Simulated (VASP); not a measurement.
A VASP calculation is set up with these files.

POSCAR:
```
P
1
    1.6550000000    -5.2400000000    -0.0000000000
    1.6550000000     5.2400000000     0.0000000000
    0.0000000000     0.0000000000     4.3800000000
P
5
Direct
  0.1017000000   0.8983000000   0.9194000000
  0.3983000000   0.6017000000   0.4194000000
  0.6017000000   0.3983000000   0.5806000000
  0.8983000000   0.1017000000   0.0806000000
  0.9483000000   0.1517000000   0.1306000000
```

### INCAR
```
SYSTEM = P
PREC = Accurate
ENCUT = 400
EDIFF = 1E-6
NELM = 40
ALGO = Normal
LREAL = .FALSE.
LASPH = .TRUE.
ISMEAR = 0
SIGMA = 0.05
GGA = PE
LWAVE = .FALSE.
LCHARG = .FALSE.
ISIF = 2
```

KPOINTS:
```
Automatic mesh
0
Gamma
6 6 5
0 0 0
```

POTCAR, in this order: P (PBE.64 set). Program: vasp_std.

The resulting files:

### standard output
```
 POSCAR found type information on POSCAR P
 POSCAR found :  1 types and       5 ions
 Reading from existing POTCAR
 Reading from existing POTCAR
 LDA part: xc-table for (Slater+PW92), standard interpolation

 -----------------------------------------------------------------------------
|                                                                             |
|           W    W    AA    RRRRR   N    N  II  N    N   GGGG   !!!           |
|           W    W   A  A   R    R  NN   N  II  NN   N  G    G  !!!           |
|           W    W  A    A  R    R  N N  N  II  N N  N  G       !!!           |
|           W WW W  AAAAAA  RRRRR   N  N N  II  N  N N  G  GGG   !            |
|           WW  WW  A    A  R   R   N   NN  II  N   NN  G    G                |
|           W    W  A    A  R    R  N    N  II  N    N   GGGG   !!!           |
|                                                                             |
|     The distance between some ions is very small. Please check the          |
|     nearest-neighbor list in the OUTCAR file.                               |
|     I HOPE YOU KNOW WHAT YOU ARE DOING!                                     |
|                                                                             |
 -----------------------------------------------------------------------------

 POSCAR, INCAR and KPOINTS ok, starting setup
 WAVECAR not read
 entering main loop
       N       E                     dE             d eps       ncg     rms          rms(c)
DAV:   1     0.108414137504E+04    0.10841E+04   -0.99112E+03  2944   0.109E+03
DAV:   2     0.929153566470E+03   -0.15499E+03   -0.15223E+03  4728   0.225E+02
DAV:   3     0.902233400799E+03   -0.26920E+02   -0.26680E+02  3976   0.985E+01
DAV:   4     0.901398042995E+03   -0.83536E+00   -0.83118E+00  3944   0.214E+01
DAV:   5     0.901377596305E+03   -0.20447E-01   -0.20443E-01  4688   0.310E+00    0.989E+02
DAV:   6     0.920592362491E+03    0.19215E+02   -0.72767E+02  5008   0.122E+02    0.121E+02
DAV:   7     0.934411361289E+03    0.13819E+02   -0.37371E+02  4688   0.692E+01    0.276E+02
DAV:   8     0.941427781172E+03    0.70164E+01   -0.11285E+02  4760   0.452E+01    0.846E+01
DAV:   9     0.940882375846E+03   -0.54541E+00   -0.42591E+00  3424   0.137E+01    0.937E+01
DAV:  10     0.940250526245E+03   -0.63185E+00   -0.25294E+00  4824   0.754E+00    0.611E+01
DAV:  11     0.941326000329E+03    0.10755E+01   -0.33154E+00  4104   0.798E+00    0.615E+01
DAV:  12     0.941280006863E+03   -0.45993E-01   -0.17957E-01  3448   0.298E+00    0.592E+01
DAV:  13     0.941277985910E+03   -0.20210E-02   -0.15393E-02  5096   0.657E-01    0.596E+01
DAV:  14     0.940997444323E+03   -0.28054E+00   -0.22458E-01  3760   0.206E+00    0.843E+01
DAV:  15     0.938539358919E+03   -0.24581E+01   -0.49521E+00  3848   0.993E+00    0.196E+02
DAV:  16     0.941706280355E+03    0.31669E+01   -0.12742E+01  3728   0.149E+01    0.258E+01
DAV:  17     0.941517338810E+03   -0.18894E+00   -0.33431E+00  4856   0.935E+00    0.711E+01
DAV:  18     0.941634542906E+03    0.11720E+00   -0.23004E-01  3832   0.244E+00    0.494E+01
DAV:  19     0.941700894173E+03    0.66351E-01   -0.29431E-01  3920   0.254E+00    0.213E+01
DAV:  20     0.941710236772E+03    0.93426E-02   -0.35753E-02  5104   0.104E+00    0.924E+00
DAV:  21     0.941713746074E+03    0.35093E-02   -0.23513E-02  3968   0.690E-01    0.777E+00
DAV:  22     0.941721853793E+03    0.81077E-02   -0.23109E-02  3784   0.672E-01    0.294E+00
DAV:  23     0.941721443512E+03   -0.41028E-03   -0.20854E-02  4312   0.662E-01    0.524E+00
DAV:  24     0.941722278389E+03    0.83488E-03   -0.12689E-03  3744   0.195E-01    0.401E+00
DAV:  25     0.941722972735E+03    0.69435E-03   -0.27343E-03  3968   0.235E-01    0.101E+00
DAV:  26     0.941722982298E+03    0.95625E-05   -0.22296E-04  4648   0.920E-02    0.505E-01
DAV:  27     0.941722981425E+03   -0.87306E-06   -0.45367E-06  3432   0.153E-02
   1 F= 0.94172298E+03 E0= 0.94172536E+03  d E =-.475663E-02
```

OUTCAR:
```
------------------------ aborting loop because EDIFF is reached ----------------------------------------
  FORCE on cell =-STRESS in cart. coord.  units (eV):
  Direction    XX          YY          ZZ          XY          YZ          ZX
  --------------------------------------------------------------------------------------
  Total      454.9747331    -11.9689897    804.5851851     -0.4392781     -2.5541387    619.2283525
  in kB     9595.4306296   -252.4263474  16968.7254416     -9.2643886    -53.8668608  13059.5443390
  external PRESSURE =    8770.5765746 kB  Pullay stress =       0.0000000 kB
  volume of cell :       75.97
      direct lattice vectors                 reciprocal lattice vectors
     1.655000000 -5.240000000  0.000000000     0.302114804 -0.095419847  0.000000000
     1.655000000  5.240000000  0.000000000     0.302114804  0.095419847  0.000000000
     0.000000000  0.000000000  4.380000000     0.000000000  0.000000000  0.228310502
 POSITION                                       TOTAL-FORCE (eV/Angst)
 -----------------------------------------------------------------------------------
      1.65500      4.17418      4.02697         0.262319      3.989879      1.450128
      1.65500      1.06582      1.83697         2.635917      0.150363     -3.660387
      1.65500     -1.06582      2.54303        -0.056656     -0.334008      0.274233
      1.65500     -4.17418      0.35303     -2810.522095     -2.225361  -3718.550270
      1.82050     -4.17418      0.57203      2807.680514     -1.580873   3720.486296
 -----------------------------------------------------------------------------------
    total drift:                               -0.001649     -0.002796      0.001555
  FREE ENERGIE OF THE ION-ELECTRON SYSTEM (eV)
  ---------------------------------------------------
  free  energy   TOTEN  =       941.7229814249 eV

  energy  without entropy=      941.7277380565  energy(sigma->0) =      941.72535974
```
(Selected blocks of OUTCAR.)

### Question
Read the log: what went wrong, and how is it fixed?

### Answer
The cause: one atom is typed twice, on or next to the same site. The run ends without an error. To mend it, correct POSCAR.
File POSCAR:
```
P
1
    1.6550000000    -5.2400000000    -0.0000000000
    1.6550000000     5.2400000000     0.0000000000
    0.0000000000     0.0000000000     4.3800000000
P
4
Direct
  0.1017000000   0.8983000000   0.9194000000
  0.3983000000   0.6017000000   0.4194000000
  0.6017000000   0.3983000000   0.5806000000
  0.8983000000   0.1017000000   0.0806000000
```
The mended run (PBE GGA, plane waves, VASP's PBE PAW potentials (set 64)) converges, and its OSZICAR ends with
```
   1 F= -.21457108E+02 E0= -.21457058E+02  d E =-.995744E-04
```

The compound is P in the black structure. The cell was not relaxed at this level.
